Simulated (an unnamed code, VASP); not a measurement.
# Cross-check of AlInP2 between VASP and the unnamed code, part 2 of 2

Aim: how closely do two programs agree when they are given the same cell, functional and k mesh? Of the first pair: The structure shown is the start of the unnamed-code relaxation below; VASP solves that cell, so the two are compared at the walk's first step.

VASP 6.6.1 and the unnamed code.

So far: Starting point; the unnamed code: relaxation, LDA.

## Step 3: VASP: single point, LDA, start cell, pair 1

Level of this step: LDA; plane waves and PAW (Al, P, In_d) (VASP).

The same cell, functional (in two slightly different forms), mesh and smearing now go to VASP, with its own data sets.

Lines of VASP's logs that name or quote its potential files are left out.

Contents of INCAR:

```
SYSTEM = AlInP2
PREC = Accurate
ENCUT = 400
EDIFF = 1E-06
NELM = 120
ISMEAR = -1
SIGMA = 0.02
LREAL = .FALSE.
ALGO = Normal
GGA = PW92
NBANDS = 68
LORBIT = 11
LWAVE = .FALSE.
LCHARG = .FALSE.
ISIF = 2
LASPH = .TRUE.
GGA_COMPAT = .FALSE.
EFERMI = MIDGAP
KPAR = 4
```

Contents of POSCAR:

```
AlInP2
1.0
    4.0718740000      0.0000000000      0.0000000000
    0.0000000000      4.0718740000      0.0000000000
    0.0000000000      0.0000000000     22.1730000000
Al P In
4 8 4
Direct
    0.0000000000      0.0000000000      0.0000000000
    0.5000000000      0.5000000000      0.1152922473
    0.0000000000      0.0000000000      0.2305844947
    0.5000000000      0.5000000000      0.3458767420
    0.5000000000      0.0000000000      0.0576461462
    0.0000000000      0.5000000000      0.1729383935
    0.5000000000      0.0000000000      0.2882305958
    0.0000000000      0.5000000000      0.4035228431
    0.5000000000      0.0000000000      0.5285228431
    0.0000000000      0.5000000000      0.6632305958
    0.5000000000      0.0000000000      0.7979383935
    0.0000000000      0.5000000000      0.9326461462
    0.0000000000      0.0000000000      0.4611689893
    0.5000000000      0.5000000000      0.5958767420
    0.0000000000      0.0000000000      0.7305844947
    0.5000000000      0.5000000000      0.8652922473
```

Contents of KPOINTS:

```
Automatic mesh
0
Gamma
6 6 2
0 0 0
```

The projector-augmented-wave data sets are Al, P and In_d (LDA family, release 64).

Run with:

```bash
$ mpirun -np 4 vasp_std
```

Numbers of over 12 decimals in the logs are rounded to 6 here.

The program printed:

```text
[banner, memory and clock lines left out]
running    4 mpi-ranks, on    1 nodes
 distrk:  each k-point on    1 cores,    4 groups
 distr:  one band on    1 cores,    1 groups

 POSCAR found type information on POSCAR AlP In
 POSCAR found :  3 types and      16 ions
|                                                                             |
|               ----> ADVICE to this user running VASP <----                  |
|                                                                             |
|     You enforced a specific xc type in the INCAR file but a different       |
|     [... a line on the potential file left out ...]
|     I HOPE YOU KNOW WHAT YOU ARE DOING!                                     |
|                                                                             |

 LDA part: xc-table for (Slater(with rela. corr.)+PW92), standard interpolation
 POSCAR, INCAR and KPOINTS ok, starting setup
 FFT: planning ... GRIDC
 FFT: planning ... GRID_SOFT
 FFT: planning ... GRID
 WAVECAR not read
 entering main loop
       N       E                     dE             d eps       ncg     rms          rms(c)
DAV:   1     0.784170978504E+03    0.78417E+03   -0.36813E+04  4352   0.127E+03
DAV:   2     0.380576572611E+02   -0.74611E+03   -0.71186E+03  4480   0.334E+02
DAV:   3    -0.790023238042E+02   -0.11706E+03   -0.11237E+03  5252   0.153E+02
DAV:   4    -0.866397814441E+02   -0.76375E+01   -0.75643E+01  5432   0.381E+01
DAV:   5    -0.870301031010E+02   -0.39032E+00   -0.38981E+00  6680   0.852E+00    0.157E+01
DAV:   6    -0.839678340928E+02    0.30623E+01   -0.59863E+00  6028   0.160E+01    0.911E+00
DAV:   7    -0.836080590721E+02    0.35978E+00   -0.28561E+00  6760   0.582E+00    0.274E+00
DAV:   8    -0.835514757971E+02    0.56583E-01   -0.49514E-01  6328   0.408E+00    0.182E+00
DAV:   9    -0.835523082438E+02   -0.83245E-03   -0.50598E-02  6008   0.202E+00    0.548E-01
DAV:  10    -0.835490771344E+02    0.32311E-02   -0.12946E-02  6316   0.960E-01    0.212E-01
DAV:  11    -0.835491489230E+02   -0.71789E-04   -0.16088E-03  5772   0.146E-01    0.192E-01
DAV:  12    -0.835491386892E+02    0.10234E-04   -0.82575E-05  6520   0.341E-02    0.176E-01
DAV:  13    -0.835491298707E+02    0.88186E-05   -0.44932E-06  5100   0.165E-02    0.229E-01
DAV:  14    -0.835490939054E+02    0.35965E-04   -0.16759E-04  4968   0.463E-02    0.120E-01
DAV:  15    -0.835490924531E+02    0.14523E-05   -0.29440E-05  5752   0.214E-02    0.924E-02
DAV:  16    -0.835490914815E+02    0.97160E-06   -0.13921E-06  3060   0.608E-03
   1 F= -.83549091E+02 E0= -.83549091E+02  d E =-.436755E-09
```

Parts of OUTCAR (step 3):

```text
ion  position               nearest neighbor table
   1  0.000  0.000  0.000-   5 2.40   5 2.40  12 2.52  12 2.52
   2  0.500  0.500  0.115-   5 2.40   5 2.40   6 2.40   6 2.40
   3  0.000  0.000  0.231-   7 2.40   7 2.40   6 2.40   6 2.40
   4  0.500  0.500  0.346-   8 2.40   8 2.40   7 2.40   7 2.40
   5  0.500  0.000  0.058-   2 2.40   2 2.40   1 2.40   1 2.40
   6  0.000  0.500  0.173-   3 2.40   3 2.40   2 2.40   2 2.40
   7  0.500  0.000  0.288-   3 2.40   3 2.40   4 2.40   4 2.40
   8  0.000  0.500  0.404-   4 2.40   4 2.40  13 2.40  13 2.40
   9  0.500  0.000  0.529-  13 2.52  13 2.52  14 2.52  14 2.52
  10  0.000  0.500  0.663-  14 2.52  14 2.52  15 2.52  15 2.52
  11  0.500  0.000  0.798-  16 2.52  16 2.52  15 2.52  15 2.52
  12  0.000  0.500  0.933-   1 2.52   1 2.52  16 2.52  16 2.52
  13  0.000  0.000  0.461-   8 2.40   8 2.40   9 2.52   9 2.52
  14  0.500  0.500  0.596-  10 2.52  10 2.52   9 2.52   9 2.52
  15  0.000  0.000  0.731-  11 2.52  11 2.52  10 2.52  10 2.52
  16  0.500  0.500  0.865-  11 2.52  11 2.52  12 2.52  12 2.52

  LATTYP: Found a simple tetragonal cell.
 ALAT       =     4.0718740000
 C/A-ratio  =     5.4454042537

 Subroutine GETGRP returns: Found  4 space group operations
 (whereof  4 operations were pure point group operations)

The static configuration has the point symmetry C_2v.

 Found     32 irreducible k-points:

   k-points           NKPTS =     32   k-points in BZ     NKDIM =     32   number of bands    NBANDS=     68

   dimension x,y,z NGX =    28 NGY =   28 NGZ =  150
   dimension x,y,z NGXF=    56 NGYF=   56 NGZF=  300

   ENCUT  =  400.0 eV  29.40 Ry    5.42 a.u.   6.64  6.64 36.16*2*pi/ulx,y,z

   NELECT =     104.0000    total number of electrons

 k-points in reciprocal lattice and weights: Automatic mesh
   0.00000000  0.00000000  0.00000000       0.014
   0.16666667  0.00000000  0.00000000       0.028
   0.00000000  0.16666667  0.00000000       0.028
   0.33333333  0.00000000  0.00000000       0.028
   0.00000000  0.33333333  0.00000000       0.028
   0.50000000  0.00000000  0.00000000       0.014
   0.00000000  0.50000000  0.00000000       0.014
   0.16666667  0.16666667  0.00000000       0.056
   0.33333333  0.16666667  0.00000000       0.056
[...]
-0.33333333  0.50000000  0.50000000       0.028
   0.50000000  0.50000000  0.50000000       0.014

 average (electrostatic) potential at core
       1 -73.6086       2 -73.6629       3 -73.6617       4 -73.6508       5 -84.0569
       6 -84.0364       7 -84.0300       8 -84.1843       9 -83.9339      10 -83.9372
      11 -83.9379      12 -83.8377      13 -95.4338      14 -95.1846      15 -95.1800
      16 -95.1769

 E-fermi :   5.3075

 k-point     1 :       0.0000    0.0000    0.0000
  band No.  band energies     occupation
    ...
     48       4.3080      2.00000
     49       4.3401      2.00000
     50       4.7927      2.00000
     51       4.9264      2.00000
     52       4.9385      2.00000
     53       5.6766      0.00000
     54       5.8959      0.00000
     55       6.1758      0.00000
     56       6.3844      0.00000
     57       6.5422      0.00000
    ...

 k-point     2 :       0.1667    0.0000    0.0000
  band No.  band energies     occupation
    ...
     48       4.2221      2.00000
     49       4.3203      2.00000
     50       4.4370      2.00000
     51       4.4700      2.00000
     52       4.8573      2.00000
     53       6.0693      0.00000
     54       6.6455      0.00000
     55       6.9416      0.00000
     56       7.0563      0.00000
     57       7.2370      0.00000
    ...

 k-point     3 :       0.0000    0.1667    0.0000
  band No.  band energies     occupation
    ...
     48       4.2002      2.00000
     49       4.3537      2.00000
     50       4.4259      2.00000
     51       4.4966      2.00000
     52       4.8704      2.00000
     53       6.0233      0.00000
     54       6.5647      0.00000
     55       6.9557      0.00000
     56       7.0456      0.00000
     57       7.2962      0.00000
    ...

  Total       -6.8319136     -5.0980428     -2.4474647      0.0000000      0.0000000      0.0000000
  in kB      -29.7741813    -22.2177945    -10.6663025      0.0000000      0.0000000      0.0000000
  external PRESSURE =     -20.8860927 kB  Pullay stress =       0.0000000 kB

  energy-cutoff  :      400.00
  volume of cell :      367.63
      direct lattice vectors                 reciprocal lattice vectors
     4.071874000  0.000000000  0.000000000     0.245587167  0.000000000  0.000000000
     0.000000000  4.071874000  0.000000000     0.000000000  0.245587167  0.000000000
     0.000000000  0.000000000 22.173000000     0.000000000  0.000000000  0.045099896

 POSITION                                       TOTAL-FORCE (eV/Angst)
 -----------------------------------------------------------------------------------
      0.00000      0.00000      0.00000         0.000000      0.000000     -1.294154
      2.03594      2.03594      2.55637         0.000000      0.000000      0.009232
      0.00000      0.00000      5.11275         0.000000      0.000000      0.005288
      2.03594      2.03594      7.66913         0.000000      0.000000     -0.068733
      2.03594      0.00000      1.27819         0.000000      0.000000     -0.031177
      0.00000      2.03594      3.83456         0.000000      0.000000     -0.007008
      2.03594      0.00000      6.39094         0.000000      0.000000      0.027235
      0.00000      2.03594      8.94731         0.000000      0.000000     -1.505429
      2.03594      0.00000     11.71894         0.000000      0.000000      0.114717
      0.00000      2.03594     14.70581         0.000000      0.000000     -0.000354
      2.03594      0.00000     17.69269         0.000000      0.000000     -0.000520
      0.00000      2.03594     20.67956         0.000000      0.000000      1.204713
      0.00000      0.00000     10.22550         0.000000      0.000000      1.487685
      2.03594      2.03594     13.21238         0.000000      0.000000     -0.007377
      0.00000      0.00000     16.19925         0.000000      0.000000      0.002326
      2.03594      2.03594     19.18612         0.000000      0.000000      0.063556
 -----------------------------------------------------------------------------------
    total drift:                                0.000000      0.000000      0.000221

  FREE ENERGIE OF THE ION-ELECTRON SYSTEM (eV)
  ---------------------------------------------------
  free  energy   TOTEN  =       -83.5490914815 eV

  energy  without entropy=      -83.5490914811  energy(sigma->0) =      -83.54909148

 total charge
# of ion       s       p       d       tot
------------------------------------------
    1        0.401   0.345   0.000   0.746
    2        0.401   0.370   0.000   0.771
    3        0.401   0.370   0.000   0.772
    4        0.402   0.370   0.000   0.773
    5        1.018   1.556   0.000   2.573
    6        1.017   1.560   0.000   2.577
    7        1.017   1.560   0.000   2.577
    8        1.022   1.569   0.000   2.591
    9        1.032   1.498   0.000   2.531
   10        1.034   1.493   0.000   2.527
   11        1.034   1.493   0.000   2.527
   12        1.028   1.485   0.000   2.513
   13        0.854   0.887   9.910  11.651
   14        0.846   0.801   9.899  11.546
   15        0.846   0.800   9.899  11.545
   16        0.845   0.800   9.898  11.543
--------------------------------------------------
tot         13.199  16.957  39.606  69.762

[... 3 further parts left out ...]
```

The run ends at a pressure of -2.09 GPa, with forces up to 1.5 eV/Å.

## Step 4: Differences

Known differences besides the potentials themselves: the cutoff is 420 eV in the unnamed code and 400 eV in VASP; VASP's log shows a relativistic correction to its local exchange, the unnamed code's none. Total energies have different zeros and are not compared.

Forces on 7 of the 16 atoms, those with the largest forces and the largest differences (eV/Å; atoms numbered as in POSCAR):

```csv
atom,"unnamed code x, y, z","VASP x, y, z"
Al1,"0.000, 0.000, -1.295","0.000, 0.000, -1.294"
Al4,"0.000, 0.000, -0.067","0.000, 0.000, -0.069"
P8,"0.000, 0.000, -1.508","0.000, 0.000, -1.505"
P9,"0.000, 0.000, 0.115","0.000, 0.000, 0.115"
P12,"0.000, 0.000, 1.204","0.000, 0.000, 1.205"
In13,"0.000, 0.000, 1.490","0.000, 0.000, 1.488"
In16,"0.000, 0.000, 0.063","0.000, 0.000, 0.064"
```

The forces differ by 0.8 meV/Å r.m.s., which is 0.2 % of the r.m.s. force of 0.399 eV/Å (both taken over all components).

## Step 5: unnamed code: relaxation, LDA

This run makes the geometry at which the two programs are then compared. The cell compared in this pair holds 363.21 Å³, against 367.63 Å³ for the pair before.

The structure compared here is the end of the unnamed-code relaxation.

This is the run of step 2 again, met here at its other cell.

## Step 6: VASP: single point, LDA, cell relaxed in part, pair 2

The same cell, functional (in two slightly different forms), mesh and smearing now go to VASP, with its own data sets.

INCAR, as its differences from that of step 3:

```diff
@@ -2,3 +2,3 @@
 PREC = Accurate
-ENCUT = 400
+ENCUT = 500
 EDIFF = 1E-06
```

Contents of POSCAR:

```
AlInP2
1.0
    4.0718743995      0.0000000000      0.0000000000
    0.0000000000      4.0718743995      0.0000000000
    0.0000000000      0.0000000000     21.9063173447
Al P In
4 8 4
Direct
    0.0000000000      0.0000000000      0.9948037068
    0.5000000000      0.5000000000      0.1102984601
    0.0000000000      0.0000000000      0.2258667506
    0.5000000000      0.5000000000      0.3413615040
    0.5000000000      0.0000000000      0.0525228889
    0.0000000000      0.5000000000      0.1680826054
    0.5000000000      0.0000000000      0.2836423218
    0.0000000000      0.5000000000      0.3981561927
    0.5000000000      0.0000000000      0.5334370705
    0.0000000000      0.5000000000      0.6680826054
    0.5000000000      0.0000000000      0.8027281402
    0.0000000000      0.5000000000      0.9380090180
    0.0000000000      0.0000000000      0.4661374873
    0.5000000000      0.5000000000      0.6007575530
    0.0000000000      0.0000000000      0.7354076577
    0.5000000000      0.5000000000      0.8700277235
```

KPOINTS is that of step 3.

Run with:

```bash
$ mpirun -np 4 vasp_std
```

The program printed:

```text
[banner, memory and clock lines left out]
running    4 mpi-ranks, on    1 nodes
[...]
[... a notice as in an earlier step ...]

 LDA part: xc-table for (Slater(with rela. corr.)+PW92), standard interpolation
 POSCAR, INCAR and KPOINTS ok, starting setup
[...]
entering main loop
       N       E                     dE             d eps       ncg     rms          rms(c)
DAV:   1     0.875584289195E+03    0.87558E+03   -0.41723E+04  2720   0.149E+03
DAV:   2     0.590902449565E+02   -0.81649E+03   -0.78031E+03  2752   0.373E+02
DAV:   3    -0.773854118619E+02   -0.13648E+03   -0.12961E+03  3288   0.168E+02
DAV:   4    -0.869523490419E+02   -0.95669E+01   -0.94720E+01  3416   0.418E+01
[...]
DAV:  14    -0.838924218990E+02   -0.34755E-05   -0.26844E-05  2976   0.150E-02    0.325E-02
DAV:  15    -0.838924195493E+02    0.23497E-05   -0.14849E-05  2884   0.130E-02    0.109E-02
DAV:  16    -0.838924195553E+02   -0.59972E-08   -0.16707E-06  2068   0.592E-03
   1 F= -.83892420E+02 E0= -.83892420E+02  d E =-.215428E-11
```

Hardware: 4 MPI ranks of AMD EPYC 7R43 (Zen 3), shared host.

Parts of OUTCAR (step 6):

```text
  Total       -5.2691419     -5.2691419     -0.0019786      0.0000000      0.0000000      0.0000000
  in kB      -23.2430093    -23.2430093     -0.0087280      0.0000000      0.0000000      0.0000000
  external PRESSURE =     -15.4982488 kB  Pullay stress =       0.0000000 kB

 POSITION                                       TOTAL-FORCE (eV/Angst)
 -----------------------------------------------------------------------------------
      0.00000      0.00000     21.79249         0.000000      0.000000      0.001339
      2.03594      2.03594      2.41623         0.000000      0.000000      0.000637
      0.00000      0.00000      4.94791         0.000000      0.000000     -0.000637
      2.03594      2.03594      7.47797         0.000000      0.000000     -0.001339
      2.03594      0.00000      1.15058         0.000000      0.000000     -0.000355
      0.00000      2.03594      3.68207         0.000000      0.000000      0.000000
      2.03594      0.00000      6.21356         0.000000      0.000000      0.000355
      0.00000      2.03594      8.72214         0.000000      0.000000      0.000423
      2.03594      0.00000     11.68564         0.000000      0.000000      0.000763
      0.00000      2.03594     14.63523         0.000000      0.000000      0.000000
      2.03594      0.00000     17.58482         0.000000      0.000000     -0.000763
      0.00000      2.03594     20.54832         0.000000      0.000000     -0.000423
      0.00000      0.00000     10.21136         0.000000      0.000000     -0.000476
      2.03594      2.03594     13.16039         0.000000      0.000000     -0.000651
      0.00000      0.00000     16.11007         0.000000      0.000000      0.000651
      2.03594      2.03594     19.05910         0.000000      0.000000      0.000476
 -----------------------------------------------------------------------------------
    total drift:                                0.000000      0.000000     -0.000181

  FREE ENERGIE OF THE ION-ELECTRON SYSTEM (eV)
  ---------------------------------------------------
  free  energy   TOTEN  =       -83.8924195553 eV

  energy  without entropy=      -83.8924195553  energy(sigma->0) =      -83.89241956

[... 3 further parts left out ...]
[key lines of the parts left out:]
E-fermi :   5.3789
```

The run ends at a pressure of -1.55 GPa, with forces up to 0.0013 eV/Å.

## Step 7: Comparison

What differs besides the data sets and the points named for the pairs above, as far as they apply: the cutoff is 420 eV in the unnamed code and 500 eV in VASP; the unnamed code's pressure holds a Pulay correction, VASP's none. Total energies have different zeros and are not compared.

The two programs side by side:

```csv
quantity,unnamed code,VASP,difference
pressure (GPa),-1.55,-1.55,0.00
gap on the k mesh (eV),0.958,0.959,-0.001
```

A gap on the mesh is an upper bound, since the band edges may lie between its points.

## Step 8: Summary of results

```yaml
r_m_s_force_difference_single_point_lda_start_cell_pair_1: 0.19 % of the r.m.s. force
difference_in_gap_on_the_k_mesh_single_point_lda_cell_relaxed_in_part_pair_2: -0.0012 eV
```

The r.m.s. force difference is 0.19 % of the r.m.s. force (single point, LDA, start cell, pair 1), within the 3 % picked in this series as the mark of a large difference. Such differences can come from data sets, numerical settings and the points named under the comparisons, not from the functional's error against experiment.

[Lines on the potential files, build, host, timing and source positions are cut from VASP's logs without a mark.]

[Logs are printed without paths, hosts, clocks, repeated set-up lines and the standing remarks that a program may print on its own settings, such as how far it seeks lower states.]

[Hosts, paths, dates, database ids (printed as entryN), source tags and the programs' standing remarks are cut or masked in the printed files.]

[VASP runs that did not converge can be left out without a line of their own.]
